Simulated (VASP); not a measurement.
OSZICAR of a VASP run on GaSe (relaxed from the layer:beta-GaS structure):

File OSZICAR:
```
       N       E                     dE             d eps       ncg     rms          rms(c)
DAV:   1     0.282421183065E+03    0.28242E+03   -0.14913E+04  1000   0.140E+03
DAV:   2     0.224475413083E+02   -0.25997E+03   -0.25386E+03  1136   0.346E+02
DAV:   3    -0.141433910475E+02   -0.36591E+02   -0.35428E+02  1062   0.134E+02
DAV:   4    -0.168811849382E+02   -0.27378E+01   -0.27177E+01  1210   0.377E+01
DAV:   5    -0.169612529048E+02   -0.80068E-01   -0.79935E-01  1176   0.606E+00    0.541E+00
DAV:   6    -0.166980272661E+02    0.26323E+00   -0.40436E-01  1354   0.149E+01    0.319E+00
DAV:   7    -0.166316913741E+02    0.66336E-01   -0.34179E-01  1090   0.483E+00    0.765E-01
DAV:   8    -0.166333080252E+02   -0.16167E-02   -0.53200E-02  1040   0.287E+00    0.392E-01
DAV:   9    -0.166331216939E+02    0.18633E-03   -0.56633E-03  1452   0.561E-01    0.113E-01
DAV:  10    -0.166329670259E+02    0.15467E-03   -0.14820E-03  1146   0.485E-01    0.613E-02
DAV:  11    -0.166329756774E+02   -0.86515E-05   -0.49790E-04  1156   0.235E-01    0.288E-02
DAV:  12    -0.166329252828E+02    0.50395E-04   -0.16123E-04  1090   0.135E-01    0.277E-02
DAV:  13    -0.166328696351E+02    0.55648E-04   -0.10861E-04  1090   0.426E-02    0.120E-02
DAV:  14    -0.166328737585E+02   -0.41233E-05   -0.23490E-05  1234   0.606E-02    0.106E-02
DAV:  15    -0.166329209198E+02   -0.47161E-04   -0.85743E-06  1004   0.246E-02    0.627E-03
DAV:  16    -0.166329909041E+02   -0.69984E-04   -0.23008E-05  1028   0.402E-02    0.305E-03
DAV:  17    -0.166330104169E+02   -0.19513E-04   -0.14446E-06   882   0.854E-03    0.144E-03
DAV:  18    -0.166330443560E+02   -0.33939E-04   -0.41133E-06   796   0.735E-03    0.294E-03
DAV:  19    -0.166330504188E+02   -0.60628E-05   -0.55321E-07   818   0.479E-03    0.156E-03
DAV:  20    -0.166330689546E+02   -0.18536E-04   -0.83570E-07   744   0.432E-03    0.107E-03
DAV:  21    -0.166330753695E+02   -0.64148E-05   -0.22484E-07   764   0.320E-03    0.466E-04
DAV:  22    -0.166330776356E+02   -0.22661E-05   -0.97678E-08   684   0.141E-03    0.274E-04
DAV:  23    -0.166330795420E+02   -0.19064E-05   -0.12776E-07   718   0.104E-03    0.119E-04
DAV:  24    -0.166330796703E+02   -0.12828E-06   -0.11483E-08   598   0.634E-04
   1 F= -.16633080E+02 E0= -.16633080E+02  d E =-.255365E-14  mag=     0.0000     0.0000     0.0000
       N       E                     dE             ncg
       N       E                     dE             ncg
       N       E                     dE             ncg
       N       E                     dE             ncg
       N       E                     dE             ncg
```

Which electronic solver shows in the log?

It is blocked Davidson (ALGO = Normal, or the opening steps of other solvers). The INCAR had ALGO = Normal.

How was spin treated?

With non-collinear spinors: mag has three components.

Can the final energy be trusted as converged?

Self-consistency was reached. It stopped with EDIFF = 1E-6, NELM = 100 (PBEsol GGA with spin-orbit coupling, plane waves, VASP's PBE PAW potentials (set 64)). The cell holds a wide vacuum, so values per volume refer to the whole cell.

The cell is a sheet with vacuum, built from a generated structure.
